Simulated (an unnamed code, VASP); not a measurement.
**TaSeS: VASP beside the unnamed code**

```
CELL_PARAMETERS angstrom
3.37485 0.00000 0.00000
-1.68742 2.92270 0.00000
0.00000 0.00000 18.74107
ATOMIC_POSITIONS crystal
Ta 0.00000 0.00000 0.30565
S 0.33333 0.66667 0.38637
Se 0.33333 0.66667 0.21343
```

Alike in both runs: task single point; functional PBE; dispersion D3(BJ); k mesh 9 × 9 × 1; occupations gaussian, width 0.1 eV; no spin polarisation.

|  | VASP | unnamed code |
| --- | --- | --- |
| version | VASP 6.6.1 | unnamed code |
| potentials or method | VASP PAW PBE potentials, release 64 (Ta_pv, S, Se) | scalar-relativistic, plane waves, PAW |
| plane-wave cutoff (eV) | 520 | 420 |
| valence electrons in the cell | 23 | 35 |

```tsv
	VASP	unnamed code	unnamed code less VASP
gap on the k mesh at the Fermi level (eV)	none	none	-
rms of the force components (eV/Å)	0.012	0.009	-0.0028
work function, face that differs most (eV)	5.69	5.70	+0.015
```

Atom by atom the forces differ by 0.013 eV/Å (rms over components). A gap of «none» marks a metal or a gap that the smearing closes. With one functional, cell and mesh, what is left measures potentials, basis and numerics. The two sets of potentials don't hold the same shells in valence.

The runs have no spin-orbit coupling, so splittings on Ta are missing.
